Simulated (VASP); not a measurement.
These are LDA (Ceperley-Alder, Perdew-Zunger), VASP's LDA PAW potentials (set 64) (plane waves; VASP) values and carry that method's errors.

VASP input:

### POSCAR
```
Ag
1
    0.0000000000     7.9431016052     7.9431016052
    7.9431016052     0.0000000000     7.9431016052
    7.9431016052     7.9431016052     0.0000000000
Ag
64
Direct
  0.0000000000   0.0000000000   0.0000000000
  0.0000000000   0.0000000000   0.2500000000
  0.0000000000   0.0000000000   0.5000000000
  0.0000000000   0.0000000000   0.7500000000
  0.0000000000   0.2500000000   0.0000000000
  0.0000000000   0.2500000000   0.2500000000
  0.0000000000   0.2500000000   0.5000000000
  0.0000000000   0.2500000000   0.7500000000
  0.0000000000   0.5000000000   0.0000000000
  0.0000000000   0.5000000000   0.2500000000
  0.0000000000   0.5000000000   0.5000000000
  0.0000000000   0.5000000000   0.7500000000
  0.0000000000   0.7500000000   0.0000000000
  0.0000000000   0.7500000000   0.2500000000
  0.0000000000   0.7500000000   0.5000000000
  0.0000000000   0.7500000000   0.7500000000
  0.2500000000   0.0000000000   0.0000000000
  0.2500000000   0.0000000000   0.2500000000
  0.2500000000   0.0000000000   0.5000000000
  0.2500000000   0.0000000000   0.7500000000
  0.2500000000   0.2500000000   0.0000000000
  0.2500000000   0.2500000000   0.2500000000
  0.2500000000   0.2500000000   0.5000000000
  0.2500000000   0.2500000000   0.7500000000
  0.2500000000   0.5000000000   0.0000000000
  0.2500000000   0.5000000000   0.2500000000
  0.2500000000   0.5000000000   0.5000000000
  0.2500000000   0.5000000000   0.7500000000
  0.2500000000   0.7500000000   0.0000000000
  0.2500000000   0.7500000000   0.2500000000
  0.2500000000   0.7500000000   0.5000000000
  0.2500000000   0.7500000000   0.7500000000
  0.5000000000   0.0000000000   0.0000000000
  0.5000000000   0.0000000000   0.2500000000
  0.5000000000   0.0000000000   0.5000000000
  0.5000000000   0.0000000000   0.7500000000
  0.5000000000   0.2500000000   0.0000000000
  0.5000000000   0.2500000000   0.2500000000
  0.5000000000   0.2500000000   0.5000000000
  0.5000000000   0.2500000000   0.7500000000
  0.5000000000   0.5000000000   0.0000000000
  0.5000000000   0.5000000000   0.2500000000
  0.5000000000   0.5000000000   0.5000000000
  0.5000000000   0.5000000000   0.7500000000
  0.5000000000   0.7500000000   0.0000000000
  0.5000000000   0.7500000000   0.2500000000
  0.5000000000   0.7500000000   0.5000000000
  0.5000000000   0.7500000000   0.7500000000
  0.7500000000   0.0000000000   0.0000000000
  0.7500000000   0.0000000000   0.2500000000
  0.7500000000   0.0000000000   0.5000000000
  0.7500000000   0.0000000000   0.7500000000
  0.7500000000   0.2500000000   0.0000000000
  0.7500000000   0.2500000000   0.2500000000
  0.7500000000   0.2500000000   0.5000000000
  0.7500000000   0.2500000000   0.7500000000
  0.7500000000   0.5000000000   0.0000000000
  0.7500000000   0.5000000000   0.2500000000
  0.7500000000   0.5000000000   0.5000000000
  0.7500000000   0.5000000000   0.7500000000
  0.7500000000   0.7500000000   0.0000000000
  0.7500000000   0.7500000000   0.2500000000
  0.7500000000   0.7500000000   0.5000000000
  0.7500000000   0.7500000000   0.7500000000
```

File KPOINTS:
```
Automatic mesh
0
G
 3 3 3
0 0 0
```

File QPOINTS:
```
k-points along high-symmetry lines
13
Line-mode
Cartesian
  0.000000   0.000000   0.000000 ! GAMMA
  0.000000   0.251791   0.000000 ! X

  0.000000   0.251791   0.000000 ! X
  0.062948   0.251791   0.062948 ! U

  0.188843   0.188843   0.000000 ! K
  0.000000   0.000000   0.000000 ! GAMMA

  0.000000   0.000000   0.000000 ! GAMMA
  0.125895   0.125895   0.125895 ! L

  0.125895   0.125895   0.125895 ! L
  0.125895   0.251791   0.000000 ! W

  0.125895   0.251791   0.000000 ! W
  0.000000   0.251791   0.000000 ! X
```

### INCAR
```
SYSTEM = Ag
PREC = Accurate; ENCUT = 400; LREAL = .FALSE.
LASPH = .TRUE.
EDIFF = 1E-7; NELM = 100; ALGO = Normal
LMAXMIX = 4
ISMEAR = 1; SIGMA = 0.1
IBRION = 6; NSW = 1; ISIF = 2
POTIM = 0.015; NFREE = 2
LWAVE = .FALSE.; LCHARG = .FALSE.
LPHON_DISPERSION = .TRUE.
```

POTCAR, in this order: Ag (LDA.64 set). Program: vasp_std.

Output

### OUTCAR
```
 ion  position               nearest neighbor table
   1  0.000  0.000  0.000-   2 2.81   4 2.81   5 2.81   8 2.81  13 2.81  14 2.81  17 2.81  20 2.81
                            29 2.81  49 2.81  50 2.81  53 2.81
   2  0.000  0.000  0.250-   1 2.81   3 2.81   5 2.81   6 2.81  14 2.81  15 2.81  17 2.81  18 2.81
                            30 2.81  50 2.81  51 2.81  54 2.81
   3  0.000  0.000  0.500-   2 2.81   4 2.81   6 2.81   7 2.81  15 2.81  16 2.81  18 2.81  19 2.81
                            31 2.81  51 2.81  52 2.81  55 2.81
   4  0.000  0.000  0.750-   1 2.81   3 2.81   7 2.81   8 2.81  13 2.81  16 2.81  19 2.81  20 2.81
                            32 2.81  49 2.81  52 2.81  56 2.81
   5  0.000  0.250  0.000-   1 2.81   2 2.81   6 2.81   8 2.81   9 2.81  12 2.81  17 2.81  21 2.81
                            24 2.81  53 2.81  54 2.81  57 2.81
   6  0.000  0.250  0.250-   2 2.81   3 2.81   5 2.81   7 2.81   9 2.81  10 2.81  18 2.81  21 2.81
                            22 2.81  54 2.81  55 2.81  58 2.81
   7  0.000  0.250  0.500-   3 2.81   4 2.81   6 2.81   8 2.81  10 2.81  11 2.81  19 2.81  22 2.81
                            23 2.81  55 2.81  56 2.81  59 2.81
   8  0.000  0.250  0.750-   1 2.81   4 2.81   5 2.81   7 2.81  11 2.81  12 2.81  20 2.81  23 2.81
                            24 2.81  53 2.81  56 2.81  60 2.81
   9  0.000  0.500  0.000-   5 2.81   6 2.81  10 2.81  12 2.81  13 2.81  16 2.81  21 2.81  25 2.81
                            28 2.81  57 2.81  58 2.81  61 2.81
  10  0.000  0.500  0.250-   6 2.81   7 2.81   9 2.81  11 2.81  13 2.81  14 2.81  22 2.81  25 2.81
                            26 2.81  58 2.81  59 2.81  62 2.81
  11  0.000  0.500  0.500-   7 2.81   8 2.81  10 2.81  12 2.81  14 2.81  15 2.81  23 2.81  26 2.81
                            27 2.81  59 2.81  60 2.81  63 2.81
  12  0.000  0.500  0.750-   5 2.81   8 2.81   9 2.81  11 2.81  15 2.81  16 2.81  24 2.81  27 2.81
                            28 2.81  57 2.81  60 2.81  64 2.81
  13  0.000  0.750  0.000-   1 2.81   4 2.81   9 2.81  10 2.81  14 2.81  16 2.81  25 2.81  29 2.81
                            32 2.81  49 2.81  61 2.81  62 2.81
  14  0.000  0.750  0.250-   1 2.81   2 2.81  10 2.81  11 2.81  13 2.81  15 2.81  26 2.81  29 2.81
                            30 2.81  50 2.81  62 2.81  63 2.81
  15  0.000  0.750  0.500-   2 2.81   3 2.81  11 2.81  12 2.81  14 2.81  16 2.81  27 2.81  30 2.81
                            31 2.81  51 2.81  63 2.81  64 2.81
  16  0.000  0.750  0.750-   3 2.81   4 2.81   9 2.81  12 2.81  13 2.81  15 2.81  28 2.81  31 2.81
                            32 2.81  52 2.81  61 2.81  64 2.81
  17  0.250  0.000  0.000-   1 2.81   2 2.81   5 2.81  18 2.81  20 2.81  21 2.81  24 2.81  29 2.81
                            30 2.81  33 2.81  36 2.81  45 2.81
  18  0.250  0.000  0.250-   2 2.81   3 2.81   6 2.81  17 2.81  19 2.81  21 2.81  22 2.81  30 2.81
                            31 2.81  33 2.81  34 2.81  46 2.81
  19  0.250  0.000  0.500-   3 2.81   4 2.81   7 2.81  18 2.81  20 2.81  22 2.81  23 2.81  31 2.81
                            32 2.81  34 2.81  35 2.81  47 2.81
  20  0.250  0.000  0.750-   1 2.81   4 2.81   8 2.81  17 2.81  19 2.81  23 2.81  24 2.81  29 2.81
...
```

### OSZICAR
```
       N       E                     dE             d eps       ncg     rms          rms(c)
DAV:   1     0.478429007815E+04    0.47843E+04   -0.30976E+05  3384   0.138E+03
DAV:   2    -0.703774898273E+02   -0.48547E+04   -0.46136E+04  3424   0.360E+02
DAV:   3    -0.261140100457E+03   -0.19076E+03   -0.18598E+03  3584   0.765E+01
DAV:   4    -0.263132835021E+03   -0.19927E+01   -0.19870E+01  3576   0.757E+00
DAV:   5    -0.263146064164E+03   -0.13229E-01   -0.13227E-01  3568   0.606E-01    0.553E+01
DAV:   6    -0.242674178604E+03    0.20472E+02   -0.66956E+01  3466   0.178E+01    0.332E+01
DAV:   7    -0.241653843894E+03    0.10203E+01   -0.13551E+00  3512   0.193E+00    0.156E+01
DAV:   8    -0.241398235185E+03    0.25561E+00   -0.11103E-01  3498   0.732E-01    0.101E+00
DAV:   9    -0.241398725304E+03   -0.49012E-03   -0.19516E-03  3600   0.964E-02    0.103E-01
DAV:  10    -0.241398830091E+03   -0.10479E-03   -0.16250E-04  3476   0.264E-02    0.212E-02
DAV:  11    -0.241398829422E+03    0.66907E-06   -0.23119E-06  3440   0.219E-03    0.894E-03
DAV:  12    -0.241398829621E+03   -0.19876E-06   -0.22135E-07  2360   0.102E-03    0.467E-03
DAV:  13    -0.241398829646E+03   -0.24884E-07   -0.76107E-08  1840   0.647E-04
   1 F= -.24139883E+03 E0= -.24139619E+03  d E =-.791488E-02
 Found     1 degrees of freedom:
       N       E                     dE             d eps       ncg     rms          rms(c)
DAV:   1    -0.241397444643E+03    0.13850E-02   -0.15422E+00  5112   0.172E+00    0.705E-02
DAV:   2    -0.241398084490E+03   -0.63985E-03   -0.67947E-03  5296   0.176E-01    0.509E-02
DAV:   3    -0.241398037235E+03    0.47255E-04   -0.87071E-05  5306   0.172E-02    0.291E-02
DAV:   4    -0.241398027824E+03    0.94109E-05   -0.71676E-05  5256   0.139E-02    0.838E-03
DAV:   5    -0.241398025141E+03    0.26831E-05   -0.50244E-06  5258   0.567E-03    0.364E-03
DAV:   6    -0.241398024756E+03    0.38455E-06   -0.14531E-06  5264   0.189E-03    0.110E-03
DAV:   7    -0.241398024749E+03    0.74215E-08   -0.49245E-08  2864   0.522E-04
   2 F= -.24139802E+03 E0= -.24139539E+03  d E =-.791205E-02
       N       E                     dE             d eps       ncg     rms          rms(c)
DAV:   1    -0.241396007937E+03    0.20168E-02   -0.54930E+00  5076   0.305E+00    0.143E-01
DAV:   2    -0.241398249308E+03   -0.22414E-02   -0.24244E-02  5304   0.331E-01    0.101E-01
DAV:   3    -0.241398057806E+03    0.19150E-03   -0.38274E-04  5294   0.363E-02    0.514E-02
DAV:   4    -0.241398035404E+03    0.22402E-04   -0.20297E-04  5256   0.255E-02    0.153E-02
DAV:   5    -0.241398025985E+03    0.94193E-05   -0.17923E-05  5220   0.998E-03    0.696E-03
DAV:   6    -0.241398024764E+03    0.12215E-05   -0.53962E-06  5312   0.361E-03    0.207E-03
DAV:   7    -0.241398024753E+03    0.10696E-07   -0.11542E-07  3298   0.922E-04
   3 F= -.24139802E+03 E0= -.24139539E+03  d E =-.791205E-02
```

**OUTCAR**
```
------------------------ aborting loop because EDIFF is reached ----------------------------------------
  FORCE on cell =-STRESS in cart. coord.  units (eV):
  Direction    XX          YY          ZZ          XY          YZ          ZX
  --------------------------------------------------------------------------------------
  Total       18.6302543     18.6304262     18.6304262     -0.0000000      0.0000000      0.0000000
  in kB       29.7802964     29.7805711     29.7805711     -0.0000000      0.0000000      0.0000000
  external PRESSURE =      29.7804795 kB  Pullay stress =       0.0000000 kB
  volume of cell :     1002.31
      direct lattice vectors                 reciprocal lattice vectors
     0.000000000  7.943101605  7.943101605    -0.062947703  0.062947703  0.062947703
     7.943101605  0.000000000  7.943101605     0.062947703 -0.062947703  0.062947703
     7.943101605  7.943101605  0.000000000     0.062947703  0.062947703 -0.062947703
 POSITION                                       TOTAL-FORCE (eV/Angst)
 -----------------------------------------------------------------------------------
     -0.01500      0.00000      0.00000         0.107552      0.000000      0.000000
      1.98578      1.98578      0.00000        -0.014036     -0.016351      0.000000
      3.97155      3.97155      0.00000         0.000095      0.000200      0.000000
      5.95733      5.95733      0.00000        -0.014686     -0.017258      0.000000
      1.98578      0.00000      1.98578        -0.014036      0.000000     -0.016351
      3.97155      1.98578      1.98578        -0.000449     -0.000212     -0.000212
      5.95733      3.97155      1.98578        -0.000156     -0.000215      0.000228
      7.94310      5.95733      1.98578         0.003234      0.000040     -0.000040
      3.97155      0.00000      3.97155         0.000095      0.000000      0.000200
      5.95733      1.98578      3.97155        -0.000156      0.000228     -0.000215
      7.94310      3.97155      3.97155        -0.000240      0.000000      0.000000
      9.92888      5.95733      3.97155        -0.000156      0.000227     -0.000213
      5.95733      0.00000      5.95733        -0.014686      0.000000     -0.017258
      7.94310      1.98578      5.95733         0.003234     -0.000040      0.000040
      9.92888      3.97155      5.95733        -0.000156     -0.000213      0.000227
     11.91465      5.95733      5.95733        -0.000441     -0.000215     -0.000215
      0.00000      1.98578      1.98578         0.003234     -0.000040     -0.000040
      1.98578      3.97155      1.98578        -0.000156     -0.000213     -0.000227
      3.97155      5.95733      1.98578        -0.000441     -0.000215      0.000215
      5.95733      7.94310      1.98578        -0.014686      0.000000      0.017258
      1.98578      1.98578      3.97155        -0.000156     -0.000227     -0.000213
      3.97155      3.97155      3.97155         0.000003      0.000000      0.000000
      5.95733      5.95733      3.97155        -0.000156     -0.000228      0.000215
      7.94310      7.94310      3.97155         0.000452      0.000000     -0.000006
      3.97155      1.98578      5.95733        -0.000441      0.000215     -0.000215
      5.95733      3.97155      5.95733        -0.000156      0.000215     -0.000228
      7.94310      5.95733      5.95733        -0.000178      0.000002      0.000002
      9.92888      7.94310      5.95733         0.000095      0.000000      0.000153
      5.95733      1.98578      7.94310        -0.014686      0.017258      0.000000
      7.94310      3.97155      7.94310         0.000452     -0.000006      0.000000
      9.92888      5.95733      7.94310         0.000095      0.000153      0.000000
     11.91465      7.94310      7.94310        -0.001564      0.000000      0.000000
      0.00000      3.97155      3.97155        -0.000240      0.000000      0.000000
      1.98578      5.95733      3.97155        -0.000156      0.000227      0.000213
      3.97155      7.94310      3.97155         0.000095      0.000000     -0.000200
      5.95733      9.92888      3.97155        -0.000156      0.000228      0.000215
      1.98578      3.97155      5.95733        -0.000156      0.000213      0.000227
      3.97155      5.95733      5.95733        -0.000449      0.000212      0.000212
      5.95733      7.94310      5.95733         0.000103      0.000000     -0.000156
      7.94310      9.92888      5.95733        -0.000178     -0.000002      0.000002
      3.97155      3.97155      7.94310         0.000095     -0.000200      0.000000
      5.95733      5.95733      7.94310         0.000103     -0.000156      0.000000
      7.94310      7.94310      7.94310         0.001762      0.000000      0.000000
      9.92888      9.92888      7.94310         0.000095     -0.000153      0.000000
      5.95733      3.97155      9.92888        -0.000156      0.000215      0.000228
      7.94310      5.95733      9.92888        -0.000178      0.000002     -0.000002
      9.92888      7.94310      9.92888         0.000095      0.000000     -0.000153
     11.91465      9.92888      9.92888        -0.000441      0.000215      0.000215
      0.00000      5.95733      5.95733         0.003234      0.000040      0.000040
      1.98578      7.94310      5.95733        -0.014036      0.000000      0.016351
      3.97155      9.92888      5.95733        -0.000449     -0.000212      0.000212
      5.95733     11.91465      5.95733        -0.000156     -0.000215     -0.000228
      1.98578      5.95733      7.94310        -0.014036      0.016351      0.000000
      3.97155      7.94310      7.94310        -0.001537      0.000000      0.000000
      5.95733      9.92888      7.94310         0.000103      0.000156      0.000000
      7.94310     11.91465      7.94310         0.000452      0.000006      0.000000
      3.97155      5.95733      9.92888        -0.000449      0.000212     -0.000212
      5.95733      7.94310      9.92888         0.000103      0.000000      0.000156
      7.94310      9.92888      9.92888        -0.000178     -0.000002     -0.000002
      9.92888     11.91465      9.92888        -0.000156      0.000213     -0.000227
      5.95733      5.95733     11.91465        -0.000156     -0.000228     -0.000215
      7.94310      7.94310     11.91465         0.000452      0.000000      0.000006
      9.92888      9.92888     11.91465        -0.000156     -0.000227      0.000213
     11.91465     11.91465     11.91465         0.000003      0.000000      0.000000
 -----------------------------------------------------------------------------------
    total drift:                                0.000195     -0.000000     -0.000000
  FREE ENERGIE OF THE ION-ELECTRON SYSTEM (eV)
  ---------------------------------------------------
  free  energy   TOTEN  =      -241.3980247529 eV

  energy  without entropy=     -241.3901127046  energy(sigma->0) =     -241.39538740
```
(Selected blocks of OUTCAR.)

The cell is a supercell, built from Ag (fcc).
